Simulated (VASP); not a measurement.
```
CELL_PARAMETERS angstrom
      2.08180    -3.65896     0.00000
      2.08180     3.65896     0.00000
      0.00000     0.00000     6.93112
ATOMIC_POSITIONS crystal
  Mg 0.00000 0.00000 0.00000
  I  0.33333 0.66667 0.24200
  I  0.67830 0.34497 0.75800
```

The base run (VASP): PBE GGA, plane waves, VASP's PBE PAW potentials (set 64). Numerical set-up: 400 eV cut-off, 6×6×3 Γ-centred mesh, Gaussian smearing of 0.050 eV, potentials Mg I.

One setting is varied; ΔE counts from the base run. The base run took about 50 core-seconds. The timings are rough (shared machines, no repeats); factors under 2 mean little.

Pressures at a finite cut-off, here 400 eV, hold a Pulay part, which wasn't tested here.

```json
[
 {"setting": "KPOINTS 2×2×1 Monkhorst-Pack mesh", "cost over the base run": "about 1/3", "electronic steps": "12", "ΔE (meV/atom)": "-93.9", "pressure (GPa)": "-0.59"},
 {"setting": "KPOINTS 3×3×2 Monkhorst-Pack mesh", "cost over the base run": "within a factor of 2", "electronic steps": "12", "ΔE (meV/atom)": "40.5", "pressure (GPa)": "0.86"},
 {"setting": "KPOINTS 4×4×2 Monkhorst-Pack mesh", "cost over the base run": "within a factor of 2", "electronic steps": "12", "ΔE (meV/atom)": "-2.3", "pressure (GPa)": "0.31"},
 {"setting": "base run", "cost over the base run": "reference", "electronic steps": "12", "ΔE (meV/atom)": "0.0", "pressure (GPa)": "0.34"},
 {"setting": "KPOINTS 7×7×4 Monkhorst-Pack mesh", "cost over the base run": "within a factor of 2", "electronic steps": "12", "ΔE (meV/atom)": "-0.4", "pressure (GPa)": "0.33"}
]
```

Left out are runs that failed, have no time on record or changed the cell.

The compound is MgI2 in the 1T layered structure. The cell was not relaxed at this level, it is distorted from the ideal structure.
